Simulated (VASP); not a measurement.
CdTe (space group P6_3mc): the band gap from VASP (plane waves, PAW) at several levels of theory. Gaps are without spin-orbit coupling. Each level names its cell: its own relaxed one, PBE's, or the starting one. A gap is the smallest over the k-mesh and a band path; hybrids may have named points in place of the path, and GW has the mesh alone.

| level | band gap (eV) |
|---|---|
| PBEsol (own cell) | 0.70 |
| r2SCAN (own cell) | 1.22 |

The cell of the PBEsol (own cell) run:

```cif
data_Cd2Te2
_chemical_formula_sum 'Cd2 Te2'
_space_group_name_H-M_alt 'P 1'
_space_group_IT_number 1
_cell_length_a 4.57969
_cell_length_b 4.57969
_cell_length_c 7.50417
_cell_angle_alpha 90.000
_cell_angle_beta 90.000
_cell_angle_gamma 120.000
loop_
_space_group_symop_operation_xyz
  'x, y, z'
loop_
_atom_site_label
_atom_site_type_symbol
_atom_site_fract_x
_atom_site_fract_y
_atom_site_fract_z
_atom_site_occupancy
Cd1 Cd 0.33333 0.66667 0.00030 1
Cd2 Cd 0.66667 0.33333 0.50030 1
Te1 Te 0.33333 0.66667 0.37470 1
Te2 Te 0.66667 0.33333 0.87470 1
```

Only levels that ran to the end are used. Left out are those held back, those with too coarse a band path, GW runs whose mesh misses a band edge, hybrids' fits of cells that aren't cubic and levels without matching references; a question may draw on a part of the rest.

The structure comes from a computed database's CdTe entry (P6_3mc); how it stands against other phases isn't given here.
